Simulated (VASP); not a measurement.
Level of theory: LDA (Ceperley-Alder, Perdew-Zunger), VASP's LDA PAW potentials (set 64) (plane waves; VASP).

A VASP calculation is set up with these files.

File POSCAR:
```
KBr
6.3796330
  0.0000000000   0.9999999749   0.9999999749
  0.9999999749   0.0000000000   0.9999999749
  0.9999999749   0.9999999749   0.0000000000
K Br
8 8
direct
  0.0000000000   0.0000000000   0.0000000000
  0.0000000000   0.0000000000   0.5000000000
  0.0000000000   0.5000000000   0.0000000000
  0.0000000000   0.5000000000   0.5000000000
  0.5000000000   0.0000000000   0.0000000000
  0.5000000000   0.0000000000   0.5000000000
  0.5000000000   0.5000000000   0.0000000000
  0.5000000000   0.5000000000   0.5000000000
  0.2500000000   0.2500000000   0.2500000000
  0.2500000000   0.2500000000   0.7500000000
  0.2500000000   0.7500000000   0.2500000000
  0.2500000000   0.7500000000   0.7500000000
  0.7500000000   0.2500000000   0.2500000000
  0.7500000000   0.2500000000   0.7500000000
  0.7500000000   0.7500000000   0.2500000000
  0.7500000000   0.7500000000   0.7500000000
```

### INCAR
```
SYSTEM=KBr
PREC=Accurate; ENCUT=400; LREAL=.FALSE.
LASPH=.TRUE.
EDIFF=1E-7; NELM=100; ALGO=Normal
LMAXMIX=4
ISMEAR=0; SIGMA=0.05
IBRION=6; NSW=1; ISIF=2
POTIM=0.015; NFREE=2
LWAVE=.FALSE.; LCHARG=.FALSE.
LPHON_DISPERSION=.TRUE.
```

File QPOINTS:
```
k-points along high-symmetry lines
13
Line-mode
Cartesian
  0.000000   0.000000   0.000000 ! GAMMA
  0.000000   0.156749   0.000000 ! X

  0.000000   0.156749   0.000000 ! X
  0.039187   0.156749   0.039187 ! U

  0.117562   0.117562  -0.000000 ! K
  0.000000   0.000000   0.000000 ! GAMMA

  0.000000   0.000000   0.000000 ! GAMMA
  0.078374   0.078374   0.078374 ! L

  0.078374   0.078374   0.078374 ! L
  0.078374   0.156749  -0.000000 ! W

  0.078374   0.156749  -0.000000 ! W
  0.000000   0.156749   0.000000 ! X
```

### KPOINTS
```
Regular mesh
0
Gamma
 3 3 3
0 0 0
```

POTCAR, in this order: K_sv Br (LDA.64 set). Program: vasp_std.

What VASP printed:

**OSZICAR**
```
       N       E                     dE             d eps       ncg     rms          rms(c)
DAV:   1     0.943357892789E+03    0.94336E+03   -0.49801E+04   608   0.122E+03
DAV:   2     0.352513172694E+02   -0.90811E+03   -0.88583E+03   792   0.361E+02
DAV:   3    -0.525233548472E+02   -0.87775E+02   -0.87550E+02   768   0.996E+01
DAV:   4    -0.558470497584E+02   -0.33237E+01   -0.33179E+01   944   0.222E+01
DAV:   5    -0.560475388495E+02   -0.20049E+00   -0.20045E+00   912   0.336E+00    0.114E+01
DAV:   6    -0.548301543190E+02    0.12174E+01   -0.24087E+00   696   0.352E+00    0.795E+00
DAV:   7    -0.546761469885E+02    0.15401E+00   -0.14350E+00   784   0.281E+00    0.322E+00
DAV:   8    -0.546768131802E+02   -0.66619E-03   -0.28043E-01   712   0.171E+00    0.110E+00
DAV:   9    -0.546759540470E+02    0.85913E-03   -0.17500E-02  1000   0.391E-01    0.276E-01
DAV:  10    -0.546766740407E+02   -0.71999E-03   -0.15546E-03   904   0.107E-01    0.572E-02
DAV:  11    -0.546766798805E+02   -0.58398E-05   -0.71259E-05   896   0.263E-02    0.133E-02
DAV:  12    -0.546766850748E+02   -0.51943E-05   -0.10025E-05   856   0.104E-02    0.873E-03
DAV:  13    -0.546766852841E+02   -0.20931E-06   -0.27701E-06   704   0.609E-03    0.194E-03
DAV:  14    -0.546766852892E+02   -0.51132E-08   -0.16432E-07   448   0.141E-03
   1 F= -.54676685E+02 E0= -.54676685E+02  d E =-.522732E-11
 Found     2 degrees of freedom:
       N       E                     dE             d eps       ncg     rms          rms(c)
DAV:   1    -0.546754715581E+02    0.12137E-02   -0.56634E-01  1000   0.225E+00    0.117E-01
DAV:   2    -0.546763990512E+02   -0.92749E-03   -0.10557E-02   968   0.334E-01    0.426E-02
DAV:   3    -0.546764468831E+02   -0.47832E-04   -0.67207E-04  1376   0.503E-02    0.293E-02
DAV:   4    -0.546764443028E+02    0.25802E-05   -0.11805E-05  1144   0.123E-02    0.167E-02
DAV:   5    -0.546764430505E+02    0.12523E-05   -0.65100E-06  1080   0.105E-02    0.528E-03
DAV:   6    -0.546764431632E+02   -0.11277E-06   -0.19963E-06  1288   0.417E-03    0.265E-03
DAV:   7    -0.546764431084E+02    0.54853E-07   -0.20797E-07   888   0.204E-03
   2 F= -.54676443E+02 E0= -.54676443E+02  d E =-.188586E-10
       N       E                     dE             d eps       ncg     rms          rms(c)
DAV:   1    -0.546728092091E+02    0.36340E-02   -0.20131E+00   976   0.390E+00    0.223E-01
DAV:   2    -0.546762809672E+02   -0.34718E-02   -0.39474E-02   968   0.636E-01    0.796E-02
DAV:   3    -0.546764579755E+02   -0.17701E-03   -0.24339E-03  1412   0.988E-02    0.580E-02
DAV:   4    -0.546764471920E+02    0.10783E-04   -0.41471E-05  1104   0.257E-02    0.317E-02
DAV:   5    -0.546764429065E+02    0.42855E-05   -0.25345E-05  1072   0.212E-02    0.106E-02
DAV:   6    -0.546764432766E+02   -0.37010E-06   -0.80986E-06  1408   0.941E-03    0.439E-03
DAV:   7    -0.546764431737E+02    0.10285E-06   -0.91909E-07  1224   0.342E-03    0.308E-03
DAV:   8    -0.546764431226E+02    0.51137E-07   -0.14314E-07   720   0.159E-03
   3 F= -.54676443E+02 E0= -.54676443E+02  d E =-.191997E-10
       N       E                     dE             d eps       ncg     rms          rms(c)
DAV:   1    -0.546742372281E+02    0.22059E-02   -0.89360E-01   968   0.281E+00    0.226E-01
DAV:   2    -0.546764725256E+02   -0.22353E-02   -0.24243E-02   976   0.518E-01    0.972E-02
DAV:   3    -0.546764868166E+02   -0.14291E-04   -0.83468E-04  1424   0.771E-02    0.642E-02
DAV:   4    -0.546764563323E+02    0.30484E-04   -0.89663E-05  1096   0.352E-02    0.349E-02
DAV:   5    -0.546764532407E+02    0.30916E-05   -0.28521E-05  1144   0.192E-02    0.100E-02
DAV:   6    -0.546764530725E+02    0.16815E-06   -0.36087E-06  1328   0.708E-03    0.383E-03
DAV:   7    -0.546764529651E+02    0.10748E-06   -0.49829E-07  1128   0.262E-03    0.235E-03
DAV:   8    -0.546764528705E+02    0.94560E-07   -0.17834E-07   760   0.194E-03
   4 F= -.54676453E+02 E0= -.54676453E+02  d E =-.203785E-10
       N       E                     dE             d eps       ncg     rms          rms(c)
DAV:   1    -0.546731994541E+02    0.32535E-02   -0.11730E+00   960   0.212E+00    0.366E-01
DAV:   2    -0.546766201834E+02   -0.34207E-02   -0.37316E-02  1004   0.424E-01    0.160E-01
DAV:   3    -0.546765471083E+02    0.73075E-04   -0.91926E-04  1472   0.760E-02    0.100E-01
DAV:   4    -0.546764504656E+02    0.96643E-04   -0.32655E-04  1216   0.666E-02    0.515E-02
DAV:   5    -0.546764536604E+02   -0.31948E-05   -0.70645E-05  1056   0.263E-02    0.150E-02
DAV:   6    -0.546764529703E+02    0.69009E-06   -0.55010E-06  1248   0.758E-03    0.565E-03
DAV:   7    -0.546764528288E+02    0.14150E-06   -0.85108E-07  1160   0.302E-03    0.191E-03
DAV:   8    -0.546764528244E+02    0.44020E-08   -0.21220E-07   832   0.160E-03
   5 F= -.54676453E+02 E0= -.54676453E+02  d E =-.205133E-10
```

**OUTCAR**
```
------------------------ aborting loop because EDIFF is reached ----------------------------------------
  FORCE on cell =-STRESS in cart. coord.  units (eV):
  Direction    XX          YY          ZZ          XY          YZ          ZX
  --------------------------------------------------------------------------------------
  Total       -0.0130661     -0.0157012     -0.0157012      0.0000000      0.0000000      0.0000000
  in kB       -0.0403124     -0.0484424     -0.0484424      0.0000000      0.0000000      0.0000000
  external PRESSURE =      -0.0457324 kB  Pullay stress =       0.0000000 kB
  volume of cell :      519.30
      direct lattice vectors                 reciprocal lattice vectors
     0.000000000  6.379632840  6.379632840    -0.078374416  0.078374416  0.078374416
     6.379632840  0.000000000  6.379632840     0.078374416 -0.078374416  0.078374416
     6.379632840  6.379632840  0.000000000     0.078374416  0.078374416 -0.078374416
 POSITION                                       TOTAL-FORCE (eV/Angst)
 -----------------------------------------------------------------------------------
      0.00000      0.00000      0.00000         0.000389      0.000000     -0.000000
      3.18982      3.18982      0.00000        -0.000704      0.000000      0.000022
      3.18982      0.00000      3.18982        -0.000704      0.000022     -0.000000
      6.37963      3.18982      3.18982        -0.010785      0.000000     -0.000000
      0.00000      3.18982      3.18982        -0.011694      0.000000     -0.000000
      3.18982      6.37963      3.18982        -0.000704     -0.000022     -0.000000
      3.18982      3.18982      6.37963        -0.000704      0.000000     -0.000022
      6.37963      6.37963      6.37963         0.000389      0.000000     -0.000000
      3.17482      3.18982      3.18982         0.030690      0.000000     -0.000000
      6.37963      6.37963      3.18982        -0.001340     -0.002332     -0.000000
      6.37963      3.18982      6.37963        -0.001340      0.000000     -0.002332
      9.56945      6.37963      6.37963         0.000445      0.000000     -0.000000
      3.18982      6.37963      6.37963         0.000445     -0.000000     -0.000000
      6.37963      9.56945      6.37963        -0.001340      0.000000      0.002332
      6.37963      6.37963      9.56945        -0.001340      0.002332     -0.000000
      9.56945      9.56945      9.56945        -0.001702      0.000000     -0.000000
 -----------------------------------------------------------------------------------
    total drift:                               -0.000036     -0.000000     -0.000000
  FREE ENERGIE OF THE ION-ELECTRON SYSTEM (eV)
  ---------------------------------------------------
  free  energy   TOTEN  =       -54.6764528244 eV

  energy  without entropy=      -54.6764528244  energy(sigma->0) =      -54.67645282
```
(Selected blocks of OUTCAR.)

The cell is a supercell, built from a database entry that may be metastable or hypothetical.
